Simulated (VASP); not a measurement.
These are LDA (Ceperley-Alder, Perdew-Zunger), VASP's LDA PAW potentials (set 64) (plane waves; VASP 6.6.1) values and carry that method's errors.

Input for VASP

### POSCAR
```
AlB2
1
    1.4193056629    -2.4583088065    -0.0000000000
    1.4193056629     2.4583088065     0.0000000000
   -0.0000000000     0.0000000000     3.0046806503
Al B
1 2
Direct
  0.0000000000   0.0000000000   0.0000000000
  0.3333330000   0.6666670000   0.5000000000
  0.6666670000   0.3333330000   0.5000000000
```

INCAR:
```
! general
SYSTEM  = AlB2
PREC    = Accurate
ENCUT   = 620
LREAL   = .False.
LASPH   = .True.

! electronic loop
EDIFF   = 1E-6
NELM    = 100
ALGO    = Normal

! smearing
ISMEAR  = 1
SIGMA   = 0.1

! ions
IBRION  = 2
NSW     = 40
ISIF    = 3
EDIFFG  = -0.02
PSTRESS = 450

! output
LWAVE   = .False.
LCHARG  = .False.
```

### KPOINTS
```
kpoints
0
Gamma
  12 12 10
0 0 0
```

POTCAR, in this order: Al B (LDA.64 set). Program: vasp_std.

Predict the energy per atom (σ→0, without the PV term), band gap (on the k-mesh).

| Item | Value |
|---|---|
| energy per atom (σ→0) | -6.295 eV/atom |
| band gap (on the k-mesh) | none (metal, semimetal or under 0.01 eV) |

**OSZICAR**
```
...
DAV:   5    -0.210104578657E+02   -0.24064E-06   -0.24035E-06  2464   0.984E-03    0.648E+00
DAV:   6    -0.191944039622E+02    0.18161E+01   -0.35474E+00  2096   0.122E+01    0.287E+00
DAV:   7    -0.188912932234E+02    0.30311E+00   -0.13875E+00  2376   0.757E+00    0.859E-01
DAV:   8    -0.188861129792E+02    0.51802E-02   -0.34837E-02  1984   0.179E+00    0.280E-01
DAV:   9    -0.188847097479E+02    0.14032E-02   -0.81316E-03  2128   0.576E-01    0.599E-02
DAV:  10    -0.188846712004E+02    0.38547E-04   -0.24583E-04  2240   0.135E-01    0.329E-02
DAV:  11    -0.188846710599E+02    0.14050E-06   -0.42542E-06  2712   0.209E-02
   1 F= -.12995657E+02 E0= -.12995767E+02  d E =-.129957E+02
```

The compound is AlB2 in the AlB2 type structure. It was relaxed first under an external pressure of 45 GPa. With PSTRESS set, F and E0 in the last OSZICAR line include the PV term and are enthalpies per cell; the energy in the table leaves it out. The electron count is odd and the run is not spin-polarised, which forces a metal.
